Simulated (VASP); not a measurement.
Calculation: vdW-DF2, VASP's PBE PAW potentials (set 64) (plane waves; VASP 6.6.1).

VASP ran on this input.

File KPOINTS:
```
Automatic mesh
0
Gamma
6 6 6
0 0 0
```

**INCAR**
```
ENCUT  =  520
ISIF  =  3   ! ions, shape and volume
ISMEAR  =  0   ! Gaussian
LASPH  =  .TRUE.   ! aspherical one-centre terms
ZAB_VDW  =  -1.8867
SIGMA  =  0.05   ! width (eV)
NSW  =  60   ! most ionic steps
LWAVE  =  .FALSE.
EDIFFG  =  -0.01   ! ionic stop
PREC  =  Accurate
LUSE_VDW  =  .TRUE.
NELM  =  100   ! most electronic steps
EDIFF  =  1E-6
GGA  =  ML
LCHARG  =  .FALSE.
ALGO  =  Normal
LREAL  =  .FALSE.
SYSTEM  =  InSb
AGGAC  =  0.0
LMAXMIX  =  4   ! l cut-off of mixed one-centre charges
IBRION  =  2
```

### POSCAR
```
InSb
1
    0.0000000000     3.2400000000     3.2400000000
    3.2400000000     0.0000000000     3.2400000000
    3.2400000000     3.2400000000     0.0000000000
In Sb
1 1
Direct
  0.0000000000   0.0000000000   0.0000000000
  0.2500000000   0.2500000000   0.2500000000
```

POTCAR, in this order: In_d Sb (PBE.64 set). Program: vasp_std.

Output

OSZICAR:
```
       N       E                     dE             d eps       ncg     rms          rms(c)
DAV:   1     0.119367896504E+03    0.11937E+03   -0.81740E+03   416   0.139E+03
DAV:   2     0.640777659123E+01   -0.11296E+03   -0.11000E+03   441   0.303E+02
DAV:   3    -0.993138259680E+00   -0.74009E+01   -0.72701E+01   536   0.868E+01
DAV:   4    -0.120615698534E+01   -0.21302E+00   -0.21293E+00   509   0.175E+01
DAV:   5    -0.121516080755E+01   -0.90038E-02   -0.90037E-02   588   0.286E+00    0.445E+00
DAV:   6    -0.106169596992E+01    0.15346E+00   -0.26087E-01   520   0.755E+00    0.250E+00
DAV:   7    -0.103295659632E+01    0.28739E-01   -0.12303E-01   484   0.309E+00    0.626E-01
DAV:   8    -0.103162990971E+01    0.13267E-02   -0.98690E-03   566   0.119E+00    0.453E-01
DAV:   9    -0.103171910176E+01   -0.89192E-04   -0.12369E-03   481   0.385E-01    0.758E-02
DAV:  10    -0.103173229375E+01   -0.13192E-04   -0.87605E-05   504   0.793E-02    0.372E-02
DAV:  11    -0.103173962867E+01   -0.73349E-05   -0.25349E-05   494   0.647E-02    0.591E-03
DAV:  12    -0.103173943282E+01    0.19585E-06   -0.11012E-06   338   0.150E-02
   1 F= -.10317394E+01 E0= -.10315609E+01  d E =-.103174E+01
       N       E                     dE             d eps       ncg     rms          rms(c)
DAV:   1    -0.719771244666E+01   -0.61660E+01   -0.20370E+02   516   0.343E+02    0.134E+01
DAV:   2    -0.246723831439E+01    0.47305E+01   -0.10927E+01   501   0.625E+01    0.582E+00
DAV:   3    -0.129794347790E+01    0.11693E+01   -0.47085E+00   526   0.373E+01    0.165E+00
DAV:   4    -0.125904363736E+01    0.38900E-01   -0.27417E-01   496   0.826E+00    0.104E+00
DAV:   5    -0.124557605476E+01    0.13468E-01   -0.15670E-02   626   0.149E+00    0.380E-01
DAV:   6    -0.124257281825E+01    0.30032E-02   -0.10382E-02   521   0.178E+00    0.185E-01
DAV:   7    -0.124199170468E+01    0.58111E-03   -0.35902E-03   491   0.114E+00    0.696E-02
DAV:   8    -0.124192250966E+01    0.69195E-04   -0.44402E-04   536   0.394E-01    0.303E-02
DAV:   9    -0.124193237433E+01   -0.98647E-05   -0.16801E-05   542   0.590E-02    0.106E-02
DAV:  10    -0.124192921669E+01    0.31576E-05   -0.31122E-06   400   0.283E-02    0.780E-03
DAV:  11    -0.124192740818E+01    0.18085E-05   -0.64023E-07   208   0.120E-02    0.258E-03
DAV:  12    -0.124192771922E+01   -0.31104E-06   -0.10661E-07   208   0.434E-03
   2 F= -.12419277E+01 E0= -.12416653E+01  d E =-.210188E+00
       N       E                     dE             d eps       ncg     rms          rms(c)
DAV:   1    -0.155659961564E+01   -0.31467E+00   -0.75138E+00   516   0.489E+01    0.344E+00
DAV:   2    -0.129222079252E+01    0.26438E+00   -0.65887E-01   496   0.175E+01    0.115E+00
DAV:   3    -0.125484311372E+01    0.37378E-01   -0.11800E-01   531   0.628E+00    0.660E-01
DAV:   4    -0.125387713380E+01    0.96598E-03   -0.32667E-03   421   0.519E-01    0.439E-01
DAV:   5    -0.125301803042E+01    0.85910E-03   -0.73096E-04   572   0.242E-01    0.173E-01
DAV:   6    -0.125297423045E+01    0.43800E-04   -0.16162E-04   586   0.117E-01    0.258E-02
DAV:   7    -0.125296924059E+01    0.49899E-05   -0.57882E-06   491   0.238E-02    0.781E-03
DAV:   8    -0.125296860898E+01    0.63161E-06   -0.49941E-07   288   0.791E-03
   3 F= -.12529686E+01 E0= -.12527880E+01  d E =-.221229E+00
       N       E                     dE             d eps       ncg     rms          rms(c)
DAV:   1    -0.125461447375E+01   -0.16452E-02   -0.42723E-02   516   0.392E+00    0.242E-01
DAV:   2    -0.125322694463E+01    0.13875E-02   -0.31935E-03   501   0.118E+00    0.883E-02
DAV:   3    -0.125299874487E+01    0.22820E-03   -0.74859E-04   546   0.511E-01    0.443E-02
DAV:   4    -0.125299000010E+01    0.87448E-05   -0.19851E-05   416   0.455E-02    0.298E-02
DAV:   5    -0.125297817506E+01    0.11825E-04   -0.37041E-06   461   0.172E-02    0.116E-02
DAV:   6    -0.125297442902E+01    0.37460E-05   -0.82037E-07   263   0.107E-02    0.133E-03
DAV:   7    -0.125297464799E+01   -0.21897E-06   -0.11527E-07   208   0.382E-03
   4 F= -.12529746E+01 E0= -.12527929E+01  d E =-.221235E+00
```

OUTCAR:
```
------------------------ aborting loop because EDIFF is reached ----------------------------------------
  FORCE on cell =-STRESS in cart. coord.  units (eV):
  Direction    XX          YY          ZZ          XY          YZ          ZX
  --------------------------------------------------------------------------------------
  Total       -0.0194789     -0.0194789     -0.0194789     -0.0000000      0.0000000     -0.0000000
  in kB       -0.3888963     -0.3888963     -0.3888963     -0.0000000      0.0000000     -0.0000000
  external PRESSURE =      -0.3888963 kB  Pullay stress =       0.0000000 kB
  volume of cell :       80.25
      direct lattice vectors                 reciprocal lattice vectors
    -0.000000000  3.423500825  3.423500825    -0.146049330  0.146049330  0.146049330
     3.423500825  0.000000000  3.423500825     0.146049330 -0.146049330  0.146049330
     3.423500825  3.423500825  0.000000000     0.146049330  0.146049330 -0.146049330
  FREE ENERGIE OF THE ION-ELECTRON SYSTEM (eV)
  ---------------------------------------------------
  free  energy   TOTEN  =        -1.2529746480 eV

  energy  without entropy=       -1.2526111911  energy(sigma->0) =       -1.25279292

 reached required accuracy - stopping structural energy minimisation
```
(Selected blocks of OUTCAR.)

### CONTCAR
```
InSb
   1.00000000000000
    -0.0000000000000000    3.4235008245634901    3.4235008245634901
     3.4235008245634901    0.0000000000000000    3.4235008245634901
     3.4235008245634901    3.4235008245634901    0.0000000000000000
  In              Sb
     1     1
Direct
     0.0000000000000000    1.0000000000000000    1.0000000000000000
     0.2500000000000000    0.2500000000000000    0.2500000000000000
```

### OUTCAR
```
 val. band max:        3.5677524570   @ k =   0.0000   0.0000   0.0000

 cond. band min:       3.6892231248   @ k =   0.5000   0.0000   0.0000


 Fermi energy:         3.5828109567

 k-point     1 :       0.0000    0.0000    0.0000
  band No.  band energies     occupation
      1     -10.8894      2.00000
      2     -10.8894      2.00000
      3     -10.8894      2.00000
      4     -10.8386      2.00000
      5     -10.8386      2.00000
      6      -6.3022      2.00000
      7       2.2052      2.00000
      8       3.5678      1.32986
      9       3.5678      1.32985
     10       3.5678      1.32983
     11       6.4660      0.00000
     12       6.4660      0.00000
     13       6.4660      0.00000

 k-point     2 :       0.1667    0.0000    0.0000
  band No.  band energies     occupation
      1     -10.8950      2.00000
      2     -10.8866      2.00000
      3     -10.8866      2.00000
      4     -10.8387      2.00000
      5     -10.8387      2.00000
      6      -6.1134      2.00000
      7       0.8951      2.00000
      8       3.3165      2.00000
      9       3.3165      2.00000
     10       4.0147      0.00000
     11       6.8283      0.00000
     12       6.8283      0.00000
     13       6.9019      0.00000

 k-point     3 :       0.3333    0.0000    0.0000
  band No.  band energies     occupation
      1     -10.9061      2.00000
      2     -10.8817      2.00000
      3     -10.8817      2.00000
      4     -10.8383      2.00000
      5     -10.8383      2.00000
      6      -5.6438      2.00000
      7      -0.7287      2.00000
      8       2.9392      2.00000
      9       2.9392      2.00000
     10       3.8301      0.00000
     11       7.2218      0.00000
     12       7.2218      0.00000
     13       8.6014      0.00000

 k-point     4 :       0.5000    0.0000    0.0000
  band No.  band energies     occupation
      1     -10.9116      2.00000
      2     -10.8795      2.00000
      3     -10.8795      2.00000
...
```

Energy and stress use the plane-wave basis of the starting cell. Unless said otherwise, spin-orbit coupling is left out, though it shifts the bands of the heavy elements here.

The compound is InSb in the zinc blende structure. This run relaxes it. The printed band edges don't mean a gap: the three degenerate levels at Γ (bands 8 to 10) are partly filled, so the run gives a zero-gap semimetal, whereas real InSb is a narrow-gap semiconductor. Symmetry was kept, so distortions that lower it aren't found.
